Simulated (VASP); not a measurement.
Given:

```
CELL_PARAMETERS angstrom
      1.80152    -3.12032     0.00000
      1.80152     3.12032     0.00000
      0.00000     0.00000     5.43661
ATOMIC_POSITIONS crystal
  Mn 0.00000 0.00000 0.50000
  Mn 0.00000 0.00000 0.00000
  As 0.33333 0.66667 0.25000
  As 0.66667 0.33333 0.75000
```
Starting moments (μB, in the order of the record's atoms Mn Mn As As): 2.8 2.8 -0.1 -0.1.

The numbers are results of PBE GGA with D4 dispersion, VASP's PBE PAW potentials (set 64) (plane waves; VASP 6.6.1), not measurements. Numerical set-up: 520 eV cut-off, 11×11×7 Γ-centred mesh, tetrahedra with Blöchl corrections, potentials Mn_pv As.

The cores are frozen, which limits the accuracy of field gradients.

### Question
Give the principal components of the electric field gradient (V/Å²) and the asymmetry η at each nucleus.

### Answer

```csv
atom,Vxx,Vyy,Vzz,η
Mn1,23.3,23.3,-46.5,0.00
Mn2,23.3,23.3,-46.5,0.00
As3,-9.9,-9.9,19.8,0.00
As4,-9.9,-9.9,19.8,0.00
```

The compound is MnAs in the NiAs type structure. It was relaxed first, which changed the volume by -11 %.
